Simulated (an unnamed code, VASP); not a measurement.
# Hf36S (S/Hf(0001)) in two plane-wave programs

Wanted: the spread between two codes on one cell, functional and k mesh. Of the first pair: The structure shown is the start of the unnamed-code relaxation below; VASP solves that cell, so the two are compared at the walk's first step.

Method: plane waves, with VASP 6.6.1 beside it; PBEsol, in the unnamed code.

## Step 1: Set-up

The cell holds 37 atoms: 36 Hf and 1 S. Its edges and angles: a = 9.600 Å, b = 9.600 Å, c = 27.723 Å, α = 90.0°, β = 90.0°, γ = 60.0°. Vacuum lies along c.

## Step 2: unnamed code: relaxation, PBEsol

The unnamed code runs on its default PAW (the set named soft_2) files.

The two programs are compared at the cell with which this relaxation starts, whose forces are those of its first step.

Input file input.yaml:

```yaml
crystal:
  lattice:
    - [9.6, 0.0, 0.0]
    - [4.8, 8.3138438763, 0.0]
    - [0.0, 0.0, 27.7227404283]
  atoms:
    - { symbol: Hf, position: [0.2222222222, 0.2222222222, 0.3246432301] }
    - { symbol: Hf, position: [0.0, 0.0, 0.415947335] }
    - { symbol: Hf, position: [0.2222222222, 0.2222222222, 0.5089135937] }
    - { symbol: Hf, position: [0.0, 0.0, 0.592862125] }
    - { symbol: Hf, position: [0.2222222222, 0.5555555556, 0.3246432301] }
    - { symbol: Hf, position: [0.0, 0.3333333333, 0.415947335] }
    - { symbol: Hf, position: [0.2222222222, 0.5555555556, 0.5089135937] }
    - { symbol: Hf, position: [0.0, 0.3333333333, 0.592862125] }
    - { symbol: Hf, position: [0.2222222222, 0.8888888889, 0.3246432301] }
    - { symbol: Hf, position: [0.0, 0.6666666667, 0.415947335] }
    - { symbol: Hf, position: [0.2222222222, 0.8888888889, 0.5089135937] }
    - { symbol: Hf, position: [0.0, 0.6666666667, 0.592862125] }
    - { symbol: Hf, position: [0.5555555556, 0.2222222222, 0.3246432301] }
    - { symbol: Hf, position: [0.3333333333, 0.0, 0.415947335] }
    - { symbol: Hf, position: [0.5555555556, 0.2222222222, 0.5089135937] }
    - { symbol: Hf, position: [0.3333333333, 0.0, 0.592862125] }
    - { symbol: Hf, position: [0.5555555556, 0.5555555556, 0.3246432301] }
    - { symbol: Hf, position: [0.3333333333, 0.3333333333, 0.415947335] }
    - { symbol: Hf, position: [0.5555555556, 0.5555555556, 0.5089135937] }
    - { symbol: Hf, position: [0.3333333333, 0.3333333333, 0.592862125] }
    - { symbol: Hf, position: [0.5555555556, 0.8888888889, 0.3246432301] }
    - { symbol: Hf, position: [0.3333333333, 0.6666666667, 0.415947335] }
    - { symbol: Hf, position: [0.5555555556, 0.8888888889, 0.5089135937] }
    - { symbol: Hf, position: [0.3333333333, 0.6666666667, 0.592862125] }
    - { symbol: Hf, position: [0.8888888889, 0.2222222222, 0.3246432301] }
    - { symbol: Hf, position: [0.6666666667, 0.0, 0.415947335] }
    - { symbol: Hf, position: [0.8888888889, 0.2222222222, 0.5089135937] }
    - { symbol: Hf, position: [0.6666666667, 0.0, 0.592862125] }
    - { symbol: Hf, position: [0.8888888889, 0.5555555556, 0.3246432301] }
    - { symbol: Hf, position: [0.6666666667, 0.3333333333, 0.415947335] }
    - { symbol: Hf, position: [0.8888888889, 0.5555555556, 0.5089135937] }
    - { symbol: Hf, position: [0.6666666667, 0.3333333333, 0.592862125] }
    - { symbol: Hf, position: [0.8888888889, 0.8888888889, 0.3246432301] }
    - { symbol: Hf, position: [0.6666666667, 0.6666666667, 0.415947335] }
    - { symbol: Hf, position: [0.8888888889, 0.8888888889, 0.5089135937] }
    - { symbol: Hf, position: [0.6666666667, 0.6666666667, 0.592862125] }
    - { symbol: S, position: [0.1111111111, 0.1111111111, 0.6753567699] }
kpoints:
  mp_grid: { grid: [4, 4, 1] }
hamiltonian:
  xc: pbesol
scf:
  occupations: { method: fermi_dirac, width: 0.1 }
  convergence: { dr2_threshold: 1.0e-08 }
efield:
  axis: 3
  dipole_correction: true
  ramp_position: 0.97
  ramp_width: 0.06
relax:
  f_tol: 0.02
  max_steps: 60
  constraints:
    - { sites: [0, 1, 4, 5, 8, 9, 12, 13, 16, 17, 20, 21, 24, 25, 28, 29, 32, 33] }
output:
  bader: true
  write_potential: true
  write_density: true
  volumetric_format: npy
```

Launch:

```sh
> dft run input.yaml --threads 4 --pin off --max-ram 12288MiB --backend cpu --events-out ev --progress --plain --runs-dir out
```

Numbers of over 12 decimals in the logs are rounded to 6 here.

The program printed:

```text
Engine: dft, aarch64-unknown-linux-gnu
Pseudopotentials: kind: paw
Pseudopotential: Hf, paw, valence charge 26, recommended cutoff 420 eV (normal), Hf.paw
Pseudopotential: S, paw, valence charge 6, recommended cutoff 420 eV (normal), S.paw
Functional definition: PBEsol
  exchange = pbesol_x
  correlation = pbesol_c
Crystal: 37 atoms, lattice volume = 2212.632 Å³
Basis set: ecut = 420 eV, 43167 PW (Γ), exchange–correlation on 144×144×384 points (8 copies of the dense FFT grid, shifted against one another)
Bands: 566, of which v1, the nominal top of the filled ones, is band 471 counted from 1 (470 counted from 0)
Symmetry: 6 space group operations
Space group: P3m1 (ITA 156), of the structure as read, at distance tolerance 1.3e-4 Å
k-points: 4 of 16 (time reversal used)
Non-local potential: Hf, projectors of the file, l = 0: 3, l = 1: 2, l = 2: 2, l = 3: 3
Non-local potential: S, projectors of the file, l = 0: 2, l = 1: 2, l = 2: 2
PAW form: soft (Blöchl's): semilocal exchange-correlation on the pseudo side does not see the compensation charge
PAW frozen core: Hf, regenerated for the run's functional, and the local potential with it (the file was generated under x = pbe(κ = 0.804, μ = 0.219515), c = pbe(β = 0.066725))
PAW frozen core: S, regenerated for the run's functional, and the local potential with it (the file was generated under x = pbe(κ = 0.804, μ = 0.219515), c = pbe(β = 0.066725))
PAW one-centre angular grid: Hf, 590 points (default); XC on 64 Gauss nodes
PAW one-centre angular grid: S, 110 points (default); XC on 64 Gauss nodes
Initial density: superposition of atomic densities (neutral atoms: chi_scale 0, normalization atom), corrected by the library's trained network
Initial wavefunctions: pseudopotential atomic-orbital guess
Functional: x = pbesol(κ = 0.804, μ = 0.123457), c = pbesol(β = 0.046)
SCF iter   1: F=—  HF=-562397.775585 eV  |F-HF|=—  |Δ(HF+E_count)|=         —  Δρ=7.44e-3  dr2=2.83e1  ethr=1.77e-3  p=-0.242 e·Å  D=-1.98e-2 V/Å  ΔV_dip=0.55 eV  dr2_dipole=7.04e-1  V_vac-E_F(+/−)=5.16/4.61 eV  ⟨swp⟩=6.0  Hψ=7344  notcnv=0  defer=43
efield: sawtooth ramp at fractional position 0.9700 (set: `efield.ramp_position`, or a place that a band, a saddle search or an elastic batch's reference lends), width 0.0600; the density the first Hamiltonian is built on has a dipole p = -0.242 e·Å; the dipole correction subtracts the counter field D = -1.98e-2 V/Å, which shifts the + side's vacuum level by +0.55 eV against the − side's; the planar-averaged density in the ramp window peaks in size at 2.7e-5 e/Å³
preconditioner: auto → LDOS  [metal: Δε(μ)=0.002 eV  Ē_g=16.813 eV  σ=0.100 eV  W_gap=0.01  n_scr=500 (ndim 8)  ℏωp=23.3 eV  f_vac=0.582  D(μ)=50.19/eV (n_scr^D=298)  β→1.0]
SCF iter   2: F=—  HF=-562397.025130 eV  |F-HF|=—  |Δ(HF+E_count)|=   7.50e-1  Δρ=2.90e-3  dr2=1.21e0  ethr=1.77e-3  p=-0.179 e·Å  D=-1.46e-2 V/Å  ΔV_dip=0.41 eV  dr2_dipole=1.16e-2  V_vac-E_F(+/−)=4.83/4.42 eV  ⟨swp⟩=2.0  Hψ=2791  notcnv=0  defer=81
SCF iter   3: F=—  HF=-562396.958367 eV  |F-HF|=—  |Δ(HF+E_count)|=   6.68e-2  Δρ=1.44e-3  dr2=1.72e-1  ethr=1.28e-4  p=-0.194 e·Å  D=-1.59e-2 V/Å  ΔV_dip=0.44 eV  dr2_dipole=2.05e-3  V_vac-E_F(+/−)=4.90/4.46 eV  ⟨swp⟩=2.0  Hψ=4215  notcnv=0  defer=81
SCF iter   4: F=—  HF=-562396.937324 eV  |F-HF|=—  |Δ(HF+E_count)|=   2.10e-2  Δρ=3.41e-4  dr2=1.15e-2  ethr=1.83e-5  p=-0.182 e·Å  D=-1.49e-2 V/Å  ΔV_dip=0.41 eV  dr2_dipole=7.03e-4  V_vac-E_F(+/−)=4.87/4.45 eV  ⟨swp⟩=2.0  Hψ=4133  notcnv=0  defer=81
SCF iter   5: F=—  HF=-562396.937264 eV  |F-HF|=—  |Δ(HF+E_count)|=   5.98e-5  Δρ=1.57e-4  dr2=1.31e-3  ethr=1.22e-6  p=-0.176 e·Å  D=-1.44e-2 V/Å  ΔV_dip=0.40 eV  dr2_dipole=1.75e-5  V_vac-E_F(+/−)=4.85/4.45 eV  ⟨swp⟩=2.0  Hψ=3507  notcnv=0  defer=81
SCF iter   6: F=—  HF=-562396.937226 eV  |F-HF|=—  |Δ(HF+E_count)|=   3.76e-5  Δρ=6.28e-5  dr2=1.68e-4  ethr=1.39e-7  p=-0.174 e·Å  D=-1.42e-2 V/Å  ΔV_dip=0.39 eV  dr2_dipole=4.85e-6  V_vac-E_F(+/−)=4.84/4.45 eV  ⟨swp⟩=2.0  Hψ=3517  notcnv=0  defer=81
SCF iter   7: F=—  HF=-562396.937313 eV  |F-HF|=—  |Δ(HF+E_count)|=   8.70e-5  Δρ=2.31e-5  dr2=2.15e-5  ethr=1.79e-8  p=-0.171 e·Å  D=-1.40e-2 V/Å  ΔV_dip=0.39 eV  dr2_dipole=1.94e-6  V_vac-E_F(+/−)=4.84/4.45 eV  ⟨swp⟩=2.0  Hψ=3591  notcnv=0  defer=81
SCF iter   8: F=—  HF=-562396.937698 eV  |F-HF|=—  |Δ(HF+E_count)|=   3.85e-4  Δρ=9.05e-6  dr2=5.55e-6  ethr=2.28e-9  p=-0.170 e·Å  D=-1.39e-2 V/Å  ΔV_dip=0.39 eV  dr2_dipole=3.37e-7  V_vac-E_F(+/−)=4.83/4.45 eV  ⟨swp⟩=2.8  Hψ=4646  notcnv=0  defer=81
SCF iter   9: F=—  HF=-562396.937700 eV  |F-HF|=—  |Δ(HF+E_count)|=   2.20e-6  Δρ=4.48e-6  dr2=8.80e-7  ethr=5.89e-10  p=-0.169 e·Å  D=-1.38e-2 V/Å  ΔV_dip=0.38 eV  dr2_dipole=5.14e-9  V_vac-E_F(+/−)=4.83/4.45 eV  ⟨swp⟩=2.5  Hψ=4069  notcnv=0  defer=81
[...]
--- Relaxed structure (6 steps of the walk, 6 accepted, 0 SCFs on fresh bases) ---
  F+E_penalty+E_count = -562398.37032971 eV   max|allowed force component| = 8.272e-3 eV/Å
  atoms:
    - { symbol: Hf, position: [0.222222, 0.222222, 0.324643] }
    - { symbol: Hf, position: [1.1111101403313755e-11, 1.1111101403313757e-11, 0.415947335] }
    - { symbol: Hf, position: [0.221225, 0.221225, 0.509911] }
    - { symbol: Hf, position: [-0.00453476, -0.00453476, 0.594825] }
    - { symbol: Hf, position: [0.222222, 0.555556, 0.324643] }
    - { symbol: Hf, position: [1.1111139786024182e-11, 0.333333, 0.415947335] }
    - { symbol: Hf, position: [0.221173, 0.556080, 0.508189] }
    - { symbol: Hf, position: [-0.00453476, 0.342403, 0.594825] }
    - { symbol: Hf, position: [0.222222, 0.888889, 0.324643] }
    - { symbol: Hf, position: [-2.2222168549745902e-11, 0.666667, 0.415947335] }
    - { symbol: Hf, position: [0.221225, 0.890883, 0.509911] }
    - { symbol: Hf, position: [-0.000254388, 0.666794, 0.592167] }
    - { symbol: Hf, position: [0.555556, 0.222222, 0.324643] }
    - { symbol: Hf, position: [0.333333, 1.1111101403313757e-11, 0.415947335] }
    - { symbol: Hf, position: [0.556080, 0.221173, 0.508189] }
    - { symbol: Hf, position: [0.342403, -0.00453476, 0.594825] }
    - { symbol: Hf, position: [0.555556, 0.555556, 0.324643] }
    - { symbol: Hf, position: [0.333333, 0.333333, 0.415947335] }
    - { symbol: Hf, position: [0.556080, 0.556080, 0.508189] }
    - { symbol: Hf, position: [0.335608, 0.335608, 0.592663] }
    - { symbol: Hf, position: [0.555556, 0.888889, 0.324643] }
    - { symbol: Hf, position: [0.333333, 0.666667, 0.415947335] }
    - { symbol: Hf, position: [0.556379, 0.888477, 0.507685] }
    - { symbol: Hf, position: [0.335608, 0.662118, 0.592663] }
[...]
- { symbol: Hf, position: [0.888889, 0.555556, 0.324643] }
    - { symbol: Hf, position: [0.666667, 0.333333, 0.415947335] }
    - { symbol: Hf, position: [0.888477, 0.556379, 0.507685] }
    - { symbol: Hf, position: [0.662118, 0.335608, 0.592663] }
    - { symbol: Hf, position: [0.888889, 0.888889, 0.324643] }
    - { symbol: Hf, position: [0.666667, 0.666667, 0.415947335] }
    - { symbol: Hf, position: [0.888477, 0.888477, 0.507685] }
    - { symbol: Hf, position: [0.666794, 0.666794, 0.592167] }
    - { symbol: S, position: [0.111111, 0.111111, 0.653164] }
--- Bader charges: 37 sites ---
  site symbol  charge [e]  shift [e]
     0     Hf     -0.0545     0.0000
     1     Hf      0.0502     0.0000
     2     Hf      0.1057     0.0000
     3     Hf      0.3272     0.0001
     4     Hf     -0.0541     0.0000
     5     Hf      0.0502     0.0000
     6     Hf      0.1110     0.0000
     7     Hf      0.3272     0.0001
     8     Hf     -0.0545     0.0000
     9     Hf      0.0526     0.0000
    10     Hf      0.1057     0.0000
    11     Hf     -0.1228     0.0000
    12     Hf     -0.0541     0.0000
    13     Hf      0.0502     0.0000
    14     Hf      0.1110     0.0000
    15     Hf      0.3272     0.0001
    16     Hf     -0.0541     0.0000
    17     Hf      0.0472     0.0000
    18     Hf      0.1110     0.0000
    19     Hf     -0.0907     0.0000
    20     Hf     -0.0574     0.0000
    21     Hf      0.0472     0.0000
    22     Hf      0.0733     0.0000
    23     Hf     -0.0907     0.0000
[...]
29     Hf      0.0472     0.0000
    30     Hf      0.0733     0.0000
    31     Hf     -0.0907     0.0000
    32     Hf     -0.0574     0.0000
    33     Hf      0.0526     0.0000
    34     Hf      0.0733     0.0000
    35     Hf     -0.1227     0.0000
    36      S     -1.1634     0.0003
  estimated error of the sums over rays = 6.1e-4 e
```

Run time: 27 min. Hardware: 4 threads of Arm Neoverse V2, shared host; peak memory 7.4 GiB.

The column dr2 measures how far the density is from self-consistency, as an energy; F and HF (Harris–Foulkes) agree once it is small.

## Step 3: VASP: single point, PBEsol, start cell, pair 1

The same cell, functional, mesh and smearing now go to VASP, with its own data sets.

Lines of VASP's logs that name or quote its potential files are left out.

Input file INCAR:

```
SYSTEM = Hf36S
PREC = Accurate
ENCUT = 400
EDIFF = 1E-06
NELM = 120
ISMEAR = -1
SIGMA = 0.1
LREAL = Auto
ALGO = Normal
GGA = PS
NBANDS = 212
LASPH = .TRUE.
LORBIT = 11
LWAVE = .FALSE.
LCHARG = .FALSE.
ISIF = 2
LDIPOL = .TRUE.
IDIPOL = 3
DIPOL = 0.5 0.5 0.466
LVHAR = .TRUE.
GGA_COMPAT = .FALSE.
NELMDL = -8
KPAR = 4
```

Input file POSCAR:

```
Hf36S
1.0
    9.6000000000      0.0000000000      0.0000000000
    4.8000000000      8.3138438763      0.0000000000
    0.0000000000      0.0000000000     27.7227404283
Hf S
36 1
Direct
    0.2222222598      0.2222221821      0.3246432301
    0.0000000317      0.9999999540      0.4159473350
    0.2222222598      0.2222221821      0.5089135772
    0.0000000317      0.9999999540      0.5928621322
    0.2222222598      0.5555554979      0.3246432301
    0.0000000317      0.3333332698      0.4159473350
    0.2222222598      0.5555554979      0.5089135772
    0.0000000317      0.3333332698      0.5928621322
    0.2222222598      0.8888888137      0.3246432301
    0.0000000092      0.6666666232      0.4159473350
    0.2222222598      0.8888888137      0.5089135772
    0.0000000092      0.6666666232      0.5928621322
    0.5555555756      0.2222221821      0.3246432301
    0.3333333475      0.9999999540      0.4159473350
    0.5555555756      0.2222221821      0.5089135772
    0.3333333475      0.9999999540      0.5928621322
    0.5555555756      0.5555554979      0.3246432301
    0.3333333450      0.3333332673      0.4159473350
    0.5555555756      0.5555554979      0.5089135772
    0.3333333450      0.3333332673      0.5928621322
    0.5555555932      0.8888888312      0.3246432301
    0.3333333450      0.6666666432      0.4159473350
    0.5555555932      0.8888888312      0.5089135772
    0.3333333450      0.6666666432      0.5928621322
    0.8888888914      0.2222221821      0.3246432301
    0.6666667009      0.9999999315      0.4159473350
    0.8888888914      0.2222221821      0.5089135772
    0.6666667009      0.9999999315      0.5928621322
    0.8888889089      0.5555555155      0.3246432301
    0.6666667209      0.3333332673      0.4159473350
    0.8888889089      0.5555555155      0.5089135772
    0.6666667209      0.3333332673      0.5928621322
    0.8888889089      0.8888888312      0.3246432301
    0.6666667009      0.6666666232      0.4159473350
    0.8888889089      0.8888888312      0.5089135772
    0.6666667009      0.6666666232      0.5928621322
    0.1111111370      0.1111110593      0.6753567544
```

Input file KPOINTS:

```
Automatic mesh
0
Gamma
4 4 1
0 0 0
```

PAW data sets: Hf_pv and S (PBE family, release 64).

Launch:

```sh
> mpirun -np 4 vasp_std
```

The program printed:

```text
[banner, memory and clock lines left out]
running    4 mpi-ranks, on    1 nodes
[...]
|                                                                             |
|               ----> ADVICE to this user running VASP <----                  |
|                                                                             |
|     You enforced a specific xc type in the INCAR file but a different       |
|     [... a line on the potential file left out ...]
|     I HOPE YOU KNOW WHAT YOU ARE DOING!                                     |
|                                                                             |

 LDA part: xc-table for (Slater+PW92), standard interpolation
 POSCAR, INCAR and KPOINTS ok, starting setup
[...]
entering main loop
       N       E                     dE             d eps       ncg     rms          rms(c)
DAV:   1     0.159452960684E+04    0.15945E+04   -0.17966E+05  2256   0.118E+03
DAV:   2    -0.232936975023E+03   -0.18275E+04   -0.17806E+04  1940   0.305E+02
DAV:   3    -0.383664459381E+03   -0.15073E+03   -0.14497E+03  2168   0.618E+01
DAV:   4    -0.395420051471E+03   -0.11756E+02   -0.11274E+02  2384   0.139E+01
[...]
DAV:  59    -0.365553130184E+03   -0.11053E-05   -0.84866E-07   992   0.396E-04    0.235E-03
DAV:  60    -0.365553131686E+03   -0.15024E-05   -0.75720E-07   992   0.315E-04    0.148E-03
DAV:  61    -0.365553132544E+03   -0.85734E-06   -0.66000E-07   992   0.217E-04
   1 F= -.36555313E+03 E0= -.36470826E+03  d E =-.168974E+01
```

From OUTCAR (step 3):

```text
  Total      -34.2713557    -34.2713557    -29.5072081      0.0000000      0.0000000      0.0000000
  in kB      -24.8160474    -24.8160474    -21.3663061      0.0000000      0.0000000      0.0000000
  external PRESSURE =     -23.6661337 kB  Pullay stress =       0.0000000 kB

 POSITION                                       TOTAL-FORCE (eV/Angst)
 -----------------------------------------------------------------------------------
      3.20000      1.84752      9.00000         0.002795      0.001613      0.906214
      4.80000      8.31384     11.53120        -0.006146     -0.003548     -0.844589
      3.20000      1.84752     14.10848         0.031839      0.018382     -0.063252
      4.80000      8.31384     16.43576         0.152381      0.087977      1.406812
      4.80000      4.61880      9.00000        -0.015270      0.008816      0.933769
      1.60000      2.77128     11.53120        -0.000000      0.007097     -0.844589
      4.80000      4.61880     14.10848        -0.035995      0.020781     -0.000943
      1.60000      2.77128     16.43576        -0.000000     -0.175954      1.406812
      6.40000      7.39008      9.00000        -0.000000     -0.003227      0.906214
      3.20000      5.54256     11.53120         0.026885     -0.015522     -0.906712
      6.40000      7.39008     14.10848        -0.000000     -0.036765     -0.063252
      3.20000      5.54256     16.43576        -0.042285      0.024413     -0.100787
      6.40000      1.84752      9.00000        -0.000000     -0.017632      0.933769
      8.00000      8.31384     11.53120         0.006146     -0.003548     -0.844589
[...]
-----------------------------------------------------------------------------------
    total drift:                                0.000026      0.002255     -0.013682

  FREE ENERGIE OF THE ION-ELECTRON SYSTEM (eV)
  ---------------------------------------------------
  free  energy   TOTEN  =      -365.5531325438 eV

  energy  without entropy=     -363.8633947255  energy(sigma->0) =     -364.70826363

[... 3 further parts left out ...]
[key lines of the parts left out:]
E-fermi :  -1.0319
```

## Step 4: Side by side

Known differences besides the potentials themselves: the data sets hold 942 valence electrons in the unnamed code (on its default PAW (the set named soft_2) files) and 366 in VASP; the cutoff is 420 eV in the unnamed code and 400 eV in VASP (PREC = Accurate, projectors in real space); the unnamed code makes its cores anew for this functional, VASP keeps those of its PBE data sets. Total energies have different zeros and are not compared.

Forces on 10 of the 37 atoms, those with the largest forces and the largest differences (eV/Å; atoms numbered as in POSCAR):

| atom | unnamed code x, y, z | VASP x, y, z |
| --- | --- | --- |
| Hf4 | 0.144, 0.083, 1.439 | 0.152, 0.088, 1.407 |
| Hf5 | -0.015, 0.009, 0.900 | -0.015, 0.009, 0.934 |
| Hf8 | 0.000, -0.167, 1.439 | 0.000, -0.176, 1.407 |
| Hf12 | -0.043, 0.025, -0.058 | -0.042, 0.024, -0.101 |
| Hf13 | 0.000, -0.017, 0.900 | 0.000, -0.018, 0.934 |
| Hf16 | -0.144, 0.083, 1.439 | -0.152, 0.088, 1.407 |
| Hf17 | 0.015, 0.009, 0.900 | 0.015, 0.009, 0.934 |
| Hf28 | 0.000, -0.049, -0.058 | 0.000, -0.049, -0.101 |
| Hf36 | 0.043, 0.025, -0.058 | 0.042, 0.024, -0.101 |
| S37 | 0.000, 0.000, -3.535 | 0.000, 0.000, -3.554 |

The forces differ by 17 meV/Å r.m.s., which is 3.1 % of the r.m.s. force of 0.550 eV/Å (both taken over all components). Where the cell holds vacuum, a pressure given here is an average over it and none of the material.

## Step 5: unnamed code: relaxation, PBEsol

This run makes the geometry at which the two programs are then compared.

The structure compared here is the end of the unnamed-code relaxation.

This is the run of step 2 again, met here at its other cell.

(Part 1 of 2 ends here.)

[Lines on the potential files, build, host, timing and source positions are cut from VASP's logs without a mark.]

[Logs are printed without paths, hosts, clocks, repeated set-up lines and the standing remarks that a program may print on its own settings, such as how far it seeks lower states.]

[Hosts, paths, dates, database ids (printed as entryN), source tags and the programs' standing remarks are cut or masked in the printed files.]

[VASP runs that did not converge can be left out without a line of their own.]
